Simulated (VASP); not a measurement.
# LuO3C3H9 in VASP: single point with PBE

Aim: the single point of LuO3C3H9 with PBE.

All numbers are computed with VASP 6.6.1; they aren't measurements. Logs are shortened: lines on timing, memory, paths and dates and some standing lists are left out, and cuts for length are marked.

### Step 1. The cell of the first run

The cell holds a molecule in a box, 16 atoms: a = 15.600 Å, b = 16.450 Å, c = 10.730 Å, α = 90.00°, β = 90.00°, γ = 90.00°.

### Step 2. Single point, PBE

Input file INCAR:

```
PREC     = Accurate       # precision mode
ENCUT    = 520            # plane-wave cutoff, eV
EDIFF    = 1E-6           # SCF threshold, eV
ISMEAR   = 0              # smearing method
SIGMA    = 0.01           # smearing width, eV
LREAL    = False          # projectors in reciprocal space
LASPH    = True           # aspherical terms in the spheres
NELM     = 120            # most SCF steps
ALGO     = Normal         # electronic algorithm
ISIF     = 2              # what is computed and relaxed
LWAVE    = False          # write WAVECAR
LCHARG   = False          # write CHGCAR
GGA      = PE             # functional
NBANDS   = 46             # bands
GGA_COMPAT= False        
NELMDL   = -8
```

Input file KPOINTS:

```
Automatic mesh
0
Gamma
  1 1 1
```

Input file POSCAR:

```
LuH9C3O3
1.0
   15.6000000000      0.0000000000      0.0000000000
    0.0000000000     16.4500000000      0.0000000000
    0.0000000000      0.0000000000     10.7300000000
Lu O C H
1 3 3 9
Direct
    0.4663320500      0.4955580500      0.5090298200
    0.5954576900      0.4958243200      0.5098098800
    0.4015262800      0.6014729500      0.5098098800
    0.4020121800      0.3893769000      0.5098098800
    0.6843775600      0.4955264400      0.5108462300
    0.3573378200      0.6746492400      0.5108462300
    0.3572807700      0.3164978700      0.5108462300
    0.7112730800      0.5137319100      0.4193849000
    0.7105993600      0.5383398200      0.5809422200
    0.7106500000      0.4345519800      0.5327521000
    0.3272647400      0.6876352600      0.4193849000
    0.3051294900      0.6747781200      0.5809422200
    0.3998846200      0.7267136800      0.5327521000
    0.3604583300      0.2853063800      0.4193849000
    0.3832673100      0.2735562300      0.5809422200
    0.2884615400      0.3254085100      0.5327521000
```

Potentials or basis: VASP PAW PBE potentials, release 64 (Lu, O, C, H).

On the command line:

```console
> cat potpaw_PBE.64/Lu/POTCAR potpaw_PBE.64/O/POTCAR potpaw_PBE.64/C/POTCAR potpaw_PBE.64/H/POTCAR > POTCAR
> mpirun -np 1 vasp_gam > vasp.out
```

OUTCAR:

```text
PREC = Accurate
   ENCUT = 520
   EDIFF = 1E-6
   ISMEAR = 0
   LREAL = False
   LASPH = True
   NELM = 120
   ISIF = 2
   GGA = PE
   NELMDL = -8

 ion  position               nearest neighbor table
   1  0.466  0.496  0.509-   2 2.01   3 2.01   4 2.01
   2  0.595  0.496  0.510-   5 1.39   1 2.01
   3  0.402  0.601  0.510-   6 1.39   1 2.01
   4  0.402  0.389  0.510-   7 1.39   1 2.01
   5  0.684  0.496  0.511-   8 1.11   9 1.11  10 1.11   2 1.39
   6  0.357  0.675  0.511-  11 1.11  12 1.11  13 1.11   3 1.39
   7  0.357  0.316  0.511-  14 1.11  15 1.11  16 1.11   4 1.39
   8  0.711  0.514  0.419-   5 1.11
   9  0.711  0.538  0.581-   5 1.11
  10  0.711  0.435  0.533-   5 1.11
  11  0.327  0.688  0.419-   6 1.11
  12  0.305  0.675  0.581-   6 1.11
  13  0.400  0.727  0.533-   6 1.11
  14  0.360  0.285  0.419-   7 1.11
  15  0.383  0.274  0.581-   7 1.11
  16  0.288  0.325  0.533-   7 1.11

  LATTYP: Found a simple orthorhombic cell.
 ALAT       =    10.7300000000
 B/A-ratio  =     1.4538676608
 C/A-ratio  =     1.5330848089

  Lattice vectors:

 A1 = (   0.0000000000,   0.0000000000,  10.7300000000)
 A2 = (  15.6000000000,   0.0000000000,   0.0000000000)
 A3 = (   0.0000000000,  16.4500000000,   0.0000000000)

Analysis of symmetry for initial positions (statically):
=====================================================================
 Subroutine PRICEL returns:
 Original cell was already a primitive cell.

 Routine SETGRP: Setting up the symmetry group for a
 simple orthorhombic supercell.

 Subroutine GETGRP returns: Found  1 space group operations
 (whereof  1 operations were pure point group operations)
 out of a pool of  8 trial point group operations.

The static configuration has the point symmetry C_1 .

Analysis of symmetry for dynamics (positions and initial velocities):
=====================================================================
 Subroutine PRICEL returns:
 Original cell was already a primitive cell.

 Routine SETGRP: Setting up the symmetry group for a
 simple orthorhombic supercell.

 Subroutine GETGRP returns: Found  1 space group operations
 (whereof  1 operations were pure point group operations)
 out of a pool of  8 trial point group operations.

The dynamic configuration has the point symmetry C_1 .

 Subroutine INISYM returns: Found  1 space group operations
 (whereof  1 operations are pure point group operations),
 and found     1 'primitive' translations

----------------------------------------------------------------------------------------

                                     Primitive cell

  volume of cell :    2753.5326

  direct lattice vectors                    reciprocal lattice vectors
    15.600000000  0.000000000  0.000000000     0.064102564  0.000000000  0.000000000
     0.000000000 16.450000000  0.000000000     0.000000000  0.060790274  0.000000000
     0.000000000  0.000000000 10.730000000     0.000000000  0.000000000  0.093196645

  length of vectors
    15.600000000 16.450000000 10.730000000     0.064102564  0.060790274  0.093196645

  position of ions in fractional coordinates (direct lattice)
     0.466332050  0.495558050  0.509029820
     0.595457690  0.495824320  0.509809880
     0.401526280  0.601472950  0.509809880
     0.402012180  0.389376900  0.509809880
     0.684377560  0.495526440  0.510846230
     0.357337820  0.674649240  0.510846230
[... 8 lines left out ...]
     0.383267310  0.273556230  0.580942220
     0.288461540  0.325408510  0.532752100

  ion indices of the primitive-cell ions
   primitive index   ion index
                 1           1
                 2           2
                 3           3
                 4           4
                 5           5
                 6           6
[... 8 lines left out ...]
                15          15
                16          16

----------------------------------------------------------------------------------------

 KPOINTS: Automatic mesh

Automatic generation of k-mesh.
 Grid dimensions read from file:
 generate k-points for:    1    1    1

 Generating k-lattice:

  Cartesian coordinates                     Fractional coordinates (reciprocal lattice)
     0.064102564  0.000000000  0.000000000     1.000000000  0.000000000  0.000000000
     0.000000000  0.060790274  0.000000000     0.000000000  1.000000000  0.000000000
     0.000000000  0.000000000  0.093196645     0.000000000  0.000000000  1.000000000

  Length of vectors
     0.064102564  0.060790274  0.093196645

  Shift w.r.t. Gamma in fractional coordinates (k-lattice)
     0.000000000  0.000000000  0.000000000

 Subroutine IBZKPT returns following result:
 ===========================================

 Found      1 irreducible k-points:

 Following reciprocal coordinates:
            Coordinates               Weight
  0.000000  0.000000  0.000000      1.000000
   k-points           NKPTS =      1   k-points in BZ     NKDIM =      1   number of bands    NBANDS=     46
   number of dos      NEDOS =    301   number of ions     NIONS =     16
   total plane-waves  NPLWV = ******
   dimension x,y,z NGX =   120 NGY =  126 NGZ =   80
   dimension x,y,z NGXF=   240 NGYF=  252 NGZF=  160
   ions per type =               1   3   3   9
   NGX,Y,Z   is equivalent  to a cutoff of  12.79, 12.73, 12.39 a.u.
   NGXF,Y,Z  is equivalent  to a cutoff of  25.58, 25.47, 24.79 a.u.
 SYSTEM =  unknown system
   PREC   = accura    normal or accurate (medium, high low for compatibility)
   ISTART =      0    job   : 0-new  1-cont  2-samecut
   ICHARG =      2    charge: 1-file 2-atom 10-const
   ISPIN  =      1    spin polarized calculation?
   LNONCOLLINEAR =      F non collinear calculations
   LSORBIT =      F    spin-orbit coupling
   LASPH  =      T    aspherical Exc in radial PAW
   ENCUT  =  520.0 eV  38.22 Ry    6.18 a.u.  29.01 30.59 19.95*2*pi/ulx,y,z
   NELM   =    120;   NELMIN=  2; NELMDL= -8     # of ELM steps
   EDIFF  = 0.1E-05   stopping-criterion for ELM
   LREAL  =      F    real-space projection
   EDIFFG = 0.1E-04   stopping-criterion for IOM
   NSW    =      0    number of steps for IOM
   IBRION =     -1    ionic relax: 0-MD 1-quasi-New 2-CG
   NFREE  =      0    steps in history (QN), initial steepest desc. (CG)
   ISIF   =      2    stress and relaxation
   ISYM   =      2    0-nonsym 1-usesym 2-fastsym
   POTIM  = 0.5000    time-step for ionic-motion
   TEBEG  =    0.0;   TEEND  =   0.0 temperature during run
   PSTRESS=    0.0 pullay stress
   NELECT =      64.0000    total number of electrons
   NUPDOWN=      -1.0000    fix difference up-down
   EMIN   =  10.00;   EMAX   =-10.00  energy-range for DOS
   EFERMI =   0.00;   METHOD = LEGACY
   ISMEAR =     0;   SIGMA  =   0.01  broadening in eV -4-tet -1-fermi 0-gaus
   EFERMI_NEDOS =   21; number of points for ismear=-14 and -15
   IALGO  =     38    algorithm
   IMIX   =      4    mixing-type and parameters
     AMIX     =   0.40;   BMIX     =  1.00
     AMIX_MAG =   1.60;   BMIX_MAG =  1.00
  volume/ion in A,a.u.               =     172.10      1161.36
  Fermi-wavevector in a.u.,A,eV,Ry     =   0.467202  0.882884  2.969849  0.218278
  Thomas-Fermi vector in A             =   1.457492
   LORBIT       =      0    0 simple, 1 ext, 2 COOP (PROOUT), +10 PAW based schemes
   GGA     = PE    functional components
   LHFCALC =     F    Hartree Fock is set to
   AEXX    =    0.0000 exact exchange contribution
   IVDW    =     0    specifies the selected vdW correction
   LEPSILON=     F    determine dielectric tensor
   LRPA    =     F    only Hartree local field effects (RPA)
 non-spin polarized calculation
 Gauss-broadening in eV      SIGMA  =   0.01
  energy-cutoff  :      520.00
  volume of cell :     2753.53
 maximum number of plane-waves:     37073
 NGX is ok and might be reduce to   120
   NGX = 59   NGY = 61   NGZ = 39

 number of electron      63.9999996 magnetization

 Free energy of the ion-electron system (eV)
  ---------------------------------------------------
  ext. energy  EPLUGINS =         0.00000000
  ---------------------------------------------------
  free energy    TOTEN  =       -87.61302512 eV

  energy without entropy =      -87.61302512  energy(sigma->0) =      -87.61302512

 E-fermi :  -5.1058     XC(G=0):  -0.9025

 val. band max:       -5.3071245873   @ k =   0.0000   0.0000   0.0000
 cond. band min:      -2.2507436912   @ k =   0.0000   0.0000   0.0000
 fundamental gap:      3.0563808962
 Fermi energy:        -5.1057560637

 k-point     1 :       0.0000    0.0000    0.0000
  band No.  band energies     occupation
      1     -59.6614      2.00000
      2     -30.7410      2.00000
      3     -30.5423      2.00000
      4     -30.5423      2.00000
      5     -23.6774      2.00000
      6     -23.3734      2.00000
[... 36 lines left out ...]
     43       0.8682      0.00000
     44       0.9191      0.00000
 [bands above 44 left out]

------------------------ aborting loop because EDIFF is reached ----------------------------------------

  FORCE on cell =-STRESS in cart. coord.  units (eV):
  Direction    XX          YY          ZZ          XY          YZ          ZX
  --------------------------------------------------------------------------------------
  -------------------------------------------------------------------------------------
  Total       -0.3123381     -0.3125613     -0.4576897      0.0003586      0.0000075      0.0000895
  in kB       -0.1817378     -0.1818677     -0.2663125      0.0002087      0.0000044      0.0000521
  external PRESSURE =      -0.2099726 kB  Pullay stress =       0.0000000 kB

 VOLUME and BASIS-vectors are now :
 -----------------------------------------------------------------------------
  energy-cutoff  :      520.00
  volume of cell :     2753.53
      direct lattice vectors                 reciprocal lattice vectors
    15.600000000  0.000000000  0.000000000     0.064102564  0.000000000  0.000000000
     0.000000000 16.450000000  0.000000000     0.000000000  0.060790274  0.000000000
     0.000000000  0.000000000 10.730000000     0.000000000  0.000000000  0.093196645

 POSITION                                       TOTAL-FORCE (eV/Angst)
 -----------------------------------------------------------------------------------
      7.27478      8.15193      5.46189        -0.000613     -0.000434      0.000059
      9.28914      8.15631      5.47026        -0.614139      0.007217     -0.006213
      6.26381      9.89423      5.47026         0.300212     -0.534607     -0.006256
      6.27139      6.40525      5.47026         0.313059      0.527667     -0.006303
     10.67629      8.15141      5.48138         0.575560     -0.001862      0.003925
      5.57447     11.09798      5.48138        -0.285511      0.499007      0.003971
[... 8 lines left out ...]
      5.97897      4.50000      6.23351         0.000682      0.069293     -0.036183
      4.50000      5.35297      5.71643         0.068374      0.027167     -0.010686
 -----------------------------------------------------------------------------------
    total drift:                               -0.001772     -0.000656     -0.000175

  FREE ENERGIE OF THE ION-ELECTRON SYSTEM (eV)
  ---------------------------------------------------
  free  energy   TOTEN  =       -87.6130251236 eV

  energy  without entropy=      -87.6130251236  energy(sigma->0) =      -87.61302512
```

Run time: 15 min. Hardware: 1 thread of Intel Xeon 8481C, shared host; peak memory 1.9 GiB.

Results:

- Free energy: -87.6130 eV
- Largest force: 0.614 eV/Å
- Gap between the frontier levels: 3.06 eV

Forces on the atoms (eV/Å):
```
Lu  -0.001  0.000  0.000
O   -0.614  0.007 -0.006
O    0.300 -0.535 -0.006
O    0.313  0.528 -0.006
C    0.576 -0.002  0.004
C   -0.286  0.499  0.004
C   -0.289 -0.497  0.004
H   -0.063 -0.015  0.049
H   -0.060 -0.034 -0.036
H   -0.058  0.046 -0.011
H    0.045 -0.047  0.049
H    0.060 -0.035 -0.036
H   -0.011 -0.073 -0.011
H    0.019  0.063  0.049
H    0.001  0.069 -0.036
H    0.068  0.027 -0.011
```

Caveat: spin-orbit coupling is left out, which moves the levels of the heavy elements.
